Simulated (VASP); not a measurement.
# SrPCN2 (a cell with a defect) in VASP: notebook, part 2 of 2

VASP 6.6.1. Earlier steps stand in the parts before.

### 4 Single point, PBE

INCAR reads:

```
ALGO = Normal
EDIFF = 1E-7
ENCUT = 520
GGA = PE
ISIF = 2
ISMEAR = -1
LASPH = True
LCHARG = False
LREAL = False
LWAVE = False
NBANDS = 22
NELM = 100
PREC = Accurate
SIGMA = 0.1
```

KPOINTS reads:

```
k-points
0
Gamma
  4 4 3
```

POSCAR reads:

```
SrPCN2
1.0
    2.1303790000      3.7036300000     -0.0380060000
   -2.1844600000      3.7348530000      0.0339300000
   -2.2571280000      1.2523880000      5.4036230000
Sr N C P
1 2 1 1
Direct
    0.4675938470     -0.0178583391      0.5087398409
    0.0871811912      0.8137194174      0.2453239074
    1.0035629294      0.1516191256      0.7753492381
    0.9779071442      0.9405714088      0.0045080404
    0.3640643906      0.2842995689      0.8786790542
```

Potentials or basis: VASP PAW PBE potentials, release 64 (Sr_sv, N, C, P).

On the command line:

```console
cat potpaw_PBE.64/Sr_sv/POTCAR potpaw_PBE.64/N/POTCAR potpaw_PBE.64/C/POTCAR potpaw_PBE.64/P/POTCAR > POTCAR
mpirun -np 1 vasp_std > vasp.out
```

OUTCAR:

```text
EDIFF = 1E-7
   ENCUT = 520
   GGA = PE
   ISIF = 2
   ISMEAR = -1
   LASPH = True
   LREAL = False
   NELM = 100
   PREC = Accurate

 ion  position               nearest neighbor table
   1  0.468  0.982  0.509-   3 2.56   2 2.76   2 2.81   3 2.84   5 2.91   2 3.02   5 3.24   3 3.28
                             5 3.43   5 3.45   4 3.53   4 3.55
   2  0.087  0.814  0.245-   4 1.31   1 2.76   1 2.81   1 3.02
   3  0.004  0.152  0.775-   4 1.37   5 2.05   1 2.56   1 2.84   1 3.28
[... 811 lines left out ...]
  -------------------------------------------------------------------------------------
  Total        0.3089816     -2.9797037     -6.8750937     -0.9769365     -1.0589655     -0.8517404
  in kB        5.7481761    -55.4332725   -127.9016252    -18.1745551    -19.7005908    -15.8454542
  external PRESSURE =     -59.1955739 kB  Pullay stress =       0.0000000 kB

 VOLUME and BASIS-vectors are now :
 -----------------------------------------------------------------------------
  energy-cutoff  :      520.00
  volume of cell :       86.12
      direct lattice vectors                 reciprocal lattice vectors
     2.130379000  3.703630000 -0.038006000     0.233846041  0.136172406  0.066118558
    -2.184460000  3.734853000  0.033930000    -0.232933083  0.132672324 -0.128046870
    -2.257128000  1.252388000  5.403623000     0.003107354  0.000124693  0.186330085

 POSITION                                       TOTAL-FORCE (eV/Angst)
 -----------------------------------------------------------------------------------
     -2.29759      6.03709      2.76459         0.705442     -0.153280     -1.110415
     -2.14554      3.66925      1.34993         0.522262     -0.795198     -3.166687
     -2.07368      1.55051      4.19470         0.173963      0.999392      2.096647
      0.01850      7.14035      0.01911        -1.360043      1.154082      1.967422
     -1.82874      3.51062      4.74386        -0.041624     -1.204996      0.213033
 -----------------------------------------------------------------------------------
    total drift:                               -0.000006      0.000010      0.000241

  FREE ENERGIE OF THE ION-ELECTRON SYSTEM (eV)
  ---------------------------------------------------
  free  energy   TOTEN  =       -32.2534570712 eV

  energy  without entropy=      -32.1266279588  energy(sigma->0) =      -32.19004252
```

Wall time 59 s (1 thread of Intel Xeon Platinum 8488C (Sapphire Rapids), shared host); peak memory 0.24 GiB.

What came out:

```
Free energy            : -32.2535 eV
Pressure               : -5.9 GPa
Largest force          : 3.307 eV/Å
Band gap on the k mesh : none (metal or under the smearing width)
```

Forces on the atoms (eV/Å):
```
Sr   0.705 -0.153 -1.110
N    0.522 -0.795 -3.167
N    0.174  0.999  2.097
C   -1.360  1.154  1.967
P   -0.042 -1.205  0.213
```

Stress tensor (GPa, compression positive):
```
  0.57  -1.82  -1.58
 -1.82  -5.54  -1.97
 -1.58  -1.97 -12.79
```

Caveat: the k mesh is coarse (spacing up to 0.47 Å⁻¹), so the values aren't converged.

### 5 Molecular dynamics, PBE

INCAR reads:

```
SYSTEM = SrPCN2
PREC = Accurate ; ENCUT = 520
EDIFF = 1E-5 ; ISMEAR = -1
SIGMA = 0.1 ; LREAL = .False.
LASPH = .True. ; NELM = 100
ALGO = Normal ; ISIF = 2
LWAVE = .False. ; LCHARG = .False.
GGA = PE ; IBRION = 0
NSW = 30 ; POTIM = 1.0
TEBEG = 900.0 ; TEEND = 900.0
ISYM = 0 ; NELMIN = 4
RANDOM_SEED = 100802 0 0 ; MDALGO = 3
LANGEVIN_GAMMA = 10 10 10 10
```

KPOINTS reads:

```
Automatic mesh
0
Gamma
  4 4 3
  0 0 0
```

POSCAR reads:

```
SrPCN2
1.0
    2.1303790000      3.7036300000     -0.0380060000
   -2.1844600000      3.7348530000      0.0339300000
   -2.2571280000      1.2523880000      5.4036230000
Sr N C P
1 2 1 1
Direct
    0.4848470000      0.0090940000      0.4860540000
    0.0766000000      0.8281970000      0.2384960000
    0.9173210000      0.1630210000      0.7487420000
    0.9947560000      0.9867860000      0.0028060000
    0.3804600000      0.2532020000      0.9210370000
```

On the command line:

```console
cat potpaw_PBE.64/Sr_sv/POTCAR potpaw_PBE.64/N/POTCAR potpaw_PBE.64/C/POTCAR potpaw_PBE.64/P/POTCAR > POTCAR
mpirun -np 1 vasp_std > vasp.out
```

Wall time 7.1 min (1 thread of Intel Xeon Platinum 8488C (Sapphire Rapids), shared host); peak memory 0.3 GiB.

The path:
```
step  potential energy change (eV)  largest force (eV/Å)  pressure (GPa)  volume (Å³)  temperature (K)
   1                        0.0000                4.3541           -4.30        86.12             1065
   2                        0.0537                4.6451           -4.90        86.12             1018
   3                        0.0918                4.7928           -5.41        86.12              997
   4                        0.1045                4.7750           -5.74        86.12             1016
   5                        0.1059                4.6780           -5.96        86.12             1030
   6                        0.0866                4.4254           -6.00        86.12             1099
   7                        0.0544                4.1264           -5.87        86.12             1190
   8                        0.0049                3.7694           -5.53        86.12             1220
   9                       -0.0584                3.3714           -5.01        86.12             1180
  10                       -0.1247                3.0377           -4.32        86.12             1182
  11                       -0.1900                2.6250           -3.48        86.12             1296
  12                       -0.2485                2.0945           -2.53        86.12             1387
  13                       -0.2989                1.6056           -1.35        86.12             1459
  14                       -0.3282                1.2346           -0.06        86.12             1443
  15                       -0.3348                1.1377            1.13        86.12             1401
  16                       -0.3207                2.0930            2.32        86.12             1348
  17                       -0.2980                3.0085            3.25        86.12             1239
  18                       -0.2726                3.8140            4.11        86.12             1137
  19                       -0.2602                4.2011            4.52        86.12             1052
  20                       -0.2684                4.3160            4.53        86.12             1064
  21                       -0.2995                4.0543            4.13        86.12             1184
  22                       -0.3566                3.4497            3.24        86.12             1337
  23                       -0.4211                2.6958            2.18        86.12             1461
  24                       -0.4879                2.2667            0.85        86.12             1635
  25                       -0.5534                1.8660           -0.64        86.12             1854
  26                       -0.6089                1.4746           -2.09        86.12             1976
  27                       -0.6445                1.3003           -3.37        86.12             1980
  28                       -0.6598                1.3814           -4.60        86.12             1914
  29                       -0.6578                1.7394           -5.68        86.12             1846
  30                       -0.6417                2.1652           -6.54        86.12             1824
```

Caveat: the k mesh is coarse (spacing up to 0.47 Å⁻¹), so the values aren't converged.
